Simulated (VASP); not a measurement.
## Input and output of a VASP PBE single-point calculation on BeSiAs2 (II-IV-V2 ordering on zincblende lattice)

INCAR

```
NSW = 0
ISMEAR = -1
GGA = PE
LASPH = .TRUE.
NBANDS = 16
SIGMA = 0.02
ISIF = 2
ENCUT = 520
EDIFF = 1E-7
PREC = Accurate
LREAL = .FALSE.
IBRION = -1
LCHARG = .FALSE.
LWAVE = .FALSE.
NELM = 120
```

KPOINTS

```
KPOINTS created by Atomic Simulation Environment
0
Gamma
8 8 8
0 0 0
```

KPOINTS_OPT

```
special points
10
Reciprocal
0.0000000000 0.0000000000 0.0000000000 1
0.5000000000 0.0000000000 0.0000000000 1
0.5000000000 0.1875337147 -0.1875337147 1
0.8124662853 0.5000000000 0.1875337147 1
0.5000000000 0.5000000000 0.5000000000 1
0.3437668574 0.0000000000 -0.3437668574 1
0.6562331426 0.3437668574 0.0000000000 1
0.5000000000 0.5000000000 0.0000000000 1
0.6562331426 0.6562331426 0.1875337147 1
0.8124662853 0.3437668574 0.3437668574 1
```

POSCAR

```
Be Si As
 1.0000000000000000
     1.8862829600625484    1.0890459747599162    6.1555955404261935
    -1.8862829600625484    1.0890459747599162    6.1555955404261935
     0.0000000000000000   -2.1780919495198332    6.1555955404261935
 Be  Si  As
   1   1   2
Cartesian
  1.8862829600625481  1.0890459747599159  6.3099508276767935
 -0.0000000000000000 -0.0000000000000004  9.0862695909372597
  0.0000000000000000 -0.0000000000000004  6.7948958929029359
 -0.0000000000000001 -0.0000000000000007 16.2813558161467107
```

VASP ran with the recommended PBE PAW datasets (16 valence electrons in the cell).

Command

```
mpirun -np 1 vasp_std
```

From OUTCAR

```
k-points           NKPTS =     65   k-points in BZ     NKDIM =     65   number of bands    NBANDS=     16

   NELECT =      16.0000    total number of electrons

   dimension x,y,z NGX =    50 NGY =   50 NGZ =   50
   dimension x,y,z NGXF=   100 NGYF=  100 NGZF=  100

  energy-cutoff  :      520.00
  volume of cell :       75.87
      direct lattice vectors                 reciprocal lattice vectors
     1.886282960  1.089045975  6.155595540     0.265071578  0.153039147  0.054151273
    -1.886282960  1.089045975  6.155595540    -0.265071578  0.153039147  0.054151273
     0.000000000 -2.178091950  6.155595540     0.000000000 -0.306078293  0.054151273

 k-points in reciprocal lattice and weights: KPOINTS created by Atomic Simulation Env
   0.00000000  0.00000000  0.00000000       0.002
   0.12500000  0.00000000 -0.00000000       0.012
   0.25000000  0.00000000 -0.00000000       0.012
   0.37500000  0.00000000  0.00000000       0.012
   0.50000000  0.00000000 -0.00000000       0.006
   0.12500000  0.12500000 -0.00000000       0.012
   0.25000000  0.12500000  0.00000000       0.023
   0.37500000  0.12500000 -0.00000000       0.023
   ...

 E-fermi :   5.0618

 k-point     1 :       0.0000    0.0000    0.0000
  band No.  band energies     occupation
      1      -8.9066      2.00000
      2      -6.1930      2.00000
      3      -2.4715      2.00000
      4       2.9680      2.00000
      5       2.9680      2.00000
      6       4.5069      2.00000
      7       5.0555      1.15749
      8       5.0555      1.15749
      9       5.4147      0.00000
     10       7.2579      0.00000
     11       7.2579      0.00000
     12       7.8204      0.00000
     13       8.8776      0.00000
     14       9.6967      0.00000
     15       9.6967      0.00000
     16      12.2204      0.00000

 k-point     2 :       0.1250    0.0000   -0.0000
  band No.  band energies     occupation
      1      -8.7302      2.00000
      2      -6.1025      2.00000
      3      -2.3363      2.00000
      4       1.6425      2.00000
      5       2.6786      2.00000
      6       3.9140      2.00000
      7       4.1621      2.00000
      8       4.6064      2.00000
      9       6.3793      0.00000
     10       7.4675      0.00000
     11       7.9149      0.00000
     12       8.1873      0.00000
     13       9.1916      0.00000
     14      10.1404      0.00000
     15      10.3122      0.00000
     16      12.7404      0.00000

 k-point     3 :       0.2500    0.0000   -0.0000
  band No.  band energies     occupation
      1      -8.2196      2.00000
      2      -5.8915      2.00000
      3      -2.1241      2.00000
      4       0.0490      2.00000
      5       2.1334      2.00000
      6       2.2153      2.00000
      7       3.2471      2.00000
      8       3.8866      2.00000
      9       6.2854      0.00000
     10       8.1024      0.00000
     11       9.0006      0.00000
     12       9.1037      0.00000
     13       9.6500      0.00000
     14      10.9016      0.00000
     15      11.7133      0.00000
     16      12.6798      0.00000

 k-point     4 :       0.3750    0.0000    0.0000
  band No.  band energies     occupation
      1      -7.4610      2.00000
      2      -5.8027      2.00000
      3      -2.5559      2.00000
      4      -0.1292      2.00000
      5       0.8901      2.00000
      6       1.7106      2.00000
      7       2.1021      2.00000
      8       3.3680      2.00000
      9       5.9675      0.00000
     10       8.3291      0.00000
     11       8.8580      0.00000
     12       9.8917      0.00000
     13       9.9405      0.00000
     14      11.4767      0.00000
     15      12.1843      0.00000
     16      12.9539      0.00000

 k-point     5 :       0.5000    0.0000   -0.0000
  band No.  band energies     occupation
      1      -6.8914      2.00000
      2      -6.0022      2.00000
      3      -2.9071      2.00000
      4       0.1647      2.00000
      5       0.7842      2.00000
      6       1.1196      2.00000
      7       1.5581      2.00000
      8       3.1848      2.00000
      9       5.8369      0.00000
     10       8.2698      0.00000
     11       8.8179      0.00000
     12      10.1037      0.00000
     13      10.2929      0.00000
     14      10.9301      0.00000
     15      11.7745      0.00000
     16      12.9390      0.00000

 k-point     6 :       0.1250    0.1250   -0.0000
  band No.  band energies     occupation
      1      -8.7214      2.00000
      2      -6.1389      2.00000
      3      -2.2671      2.00000
      4       1.6730      2.00000
      5       2.6203      2.00000
      6       3.5793      2.00000
      7       4.3811      2.00000
      8       4.7854      2.00000
      9       6.1733      0.00000
     10       7.7219      0.00000
     11       7.8217      0.00000
     12       8.1277      0.00000
     13       9.1590      0.00000
     14      10.2920      0.00000
     15      10.3355      0.00000
     16      12.5132      0.00000

 k-point     7 :       0.2500    0.1250    0.0000
  band No.  band energies     occupation
      1      -8.3693      2.00000
      2      -6.0082      2.00000
      3      -2.0492      2.00000
      4       0.5288      2.00000
      5       1.8539      2.00000
      6       2.6825      2.00000
      7       3.4970      2.00000
      8       4.2294      2.00000
      9       7.0275      0.00000
     10       7.3818      0.00000
     11       8.4607      0.00000
     12       9.0961      0.00000
     13       9.8801      0.00000
     14      10.2062      0.00000
     15      11.6110      0.00000
     16      11.8145      0.00000

 k-point     8 :       0.3750    0.1250   -0.0000
  band No.  band energies     occupation
      1      -7.7191      2.00000
      2      -5.8361      2.00000
      3      -2.2431      2.00000
      4      -0.0671      2.00000
      5       0.9315      2.00000
      6       1.7442      2.00000
      7       2.4432      2.00000
      8       3.4108      2.00000
      9       7.0376      0.00000
     10       8.0905      0.00000
     11       8.9834      0.00000
     12       9.4985      0.00000
     13       9.8166      0.00000
     14      10.7815      0.00000
     15      11.6205      0.00000
     16      12.6840      0.00000

 k-point     9 :       0.5000    0.1250   -0.0000
  band No.  band energies     occupation
      1      -6.9585      2.00000
      2      -5.9095      2.00000
      3      -2.8291      2.00000
      4       0.1798      2.00000
      5       0.3648      2.00000
      6       1.2188      2.00000
      7       1.6937      2.00000
      8       2.8232      2.00000
      9       6.8870      0.00000
     10       8.4041      0.00000
     11       8.8369      0.00000
     12       9.5599      0.00000
     13       9.7716      0.00000
     14      11.4954      0.00000
     15      12.1800      0.00000
     16      13.0538      0.00000

 k-point    10 :      -0.3750    0.1250    0.0000
  band No.  band energies     occupation
      1      -7.0065      2.00000
      2      -5.8206      2.00000
      3      -2.8552      2.00000
      4       0.0249      2.00000
      5       0.4929      2.00000
      6       0.9341      2.00000
      7       1.8607      2.00000
      8       3.0095      2.00000
      9       6.8569      0.00000
     10       8.4690      0.00000
     11       8.9952      0.00000
     12       9.4093      0.00000
     13      10.0508      0.00000
     14      11.0716      0.00000
     15      11.9003      0.00000
     16      12.9526      0.00000

 k-point    11 :      -0.2500    0.1250    0.0000
  band No.  band energies     occupation
      1      -7.7636      2.00000
      2      -5.7049      2.00000
      3      -2.3650      2.00000
      4      -0.2005      2.00000
      5       1.0853      2.00000
      6       1.4454      2.00000
      7       2.5202      2.00000
      8       3.7981      2.00000
      9       6.9676      0.00000
     10       8.2209      0.00000
     11       9.0728      0.00000
     12       9.5352      0.00000
     13       9.7328      0.00000
     14      10.8464      0.00000
     15      11.6897      0.00000
     16      12.0790      0.00000

 k-point    12 :      -0.1250    0.1250    0.0000
  band No.  band energies     occupation
      1      -8.3960      2.00000
      2      -5.9085      2.00000
      3      -2.2248      2.00000
      4       0.5124      2.00000
      5       1.9127      2.00000
      6       2.7315      2.00000
      7       3.3938      2.00000
      8       4.4726      2.00000
      9       6.9500      0.00000
     10       7.6125      0.00000
     11       8.2742      0.00000
     12       9.0299      0.00000
     13       9.7221      0.00000
     14      10.2114      0.00000
     15      11.7769      0.00000
     16      12.2825      0.00000

 ...

  Total        0.8812944      0.8812944      1.0331131      0.0000000      0.0000000      0.0000000
  in kB       18.6104650     18.6104650     21.8164498      0.0000000      0.0000000      0.0000000
  external PRESSURE =      19.6791266 kB  Pullay stress =       0.0000000 kB

 POSITION                                       TOTAL-FORCE (eV/Angst)
 -----------------------------------------------------------------------------------
      0.00000     -0.00000      0.15436         0.000000      0.000000     -0.014407
      0.00000     -0.00000      9.08627         0.000000     -0.000000      0.031061
      0.00000     -0.00000      6.79490         0.000000      0.000000     -0.298051
      0.00000     -0.00000     16.28136         0.000000     -0.000000      0.281396
 -----------------------------------------------------------------------------------
    total drift:                                0.000000     -0.000000      0.000035

  FREE ENERGIE OF THE ION-ELECTRON SYSTEM (eV)
  ---------------------------------------------------
  free  energy   TOTEN  =       -19.1114697433 eV

  energy  without entropy=      -19.1111981773  energy(sigma->0) =      -19.11133396
```

```json
{
  "gap between bands v and c": "0.02 eV",
  "least direct gap": "0.36 eV",
  "pressure": "2.0 GPa",
  "largest force": "0.30 eV/Å"
}
```

Band v is the last that the valence electrons fill when counted band by band, and c is the next.

The run took about 4.7 min on one core of a shared host (Intel Xeon Platinum 8488C) and held 0.4 GiB at most.
